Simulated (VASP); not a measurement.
Hg4S2Se2 (ordered alloy cell): computed properties

Computed with PBEsol GGA, VASP's PBE PAW potentials (set 64) (plane waves; VASP 6.6.1).

| Property | Result |
|---|---|
| space group | P-4m2 (115) |
| cell | a = 4.252 Å, b = 4.252 Å, c = 6.015 Å, α = 90.00°, β = 90.00°, γ = 90.00° |
| volume per atom | 27.19 Å³/atom |
| band gap (on the k-mesh) | none (metal, semimetal or under 0.01 eV) |
| density | 7.82 g/cm³ |

Hg$_{2}$SSe has the tetragonal space group P-4m2 (No. 115), Pearson symbol tP4. Lattice parameters: a = b = 4.2523 Å, c = 6.0155 Å, α = β = γ = 90.00°. Hg on 2g is surrounded by 2 S at 2.563 Å and 2 Se at 2.647 Å (tetrahedral). Se on 1c is coordinated by 4 Hg at 2.647 Å (tetrahedral). S on 1a has 4 Hg at 2.563 Å (tetrahedral). (Neighbours: up to the widest gap in distance over summed covalent radii, below 1.35, at either atom; cation-cation and far metal-metal contacts left out.)
(The lattice parameters are those of the 4-atom cell. The calculation used a cell of 8 atoms, with a = b = 6.014 Å and the same c.)

Unless said otherwise, spin-orbit coupling is left out, though it shifts the bands of the heavy elements here.

The structure was generated: Hg4S2Se2 was put into an ordered model structure (P-4m2), which need not be its known phase. It was relaxed first. Symmetry was kept, so distortions that lower it aren't found.
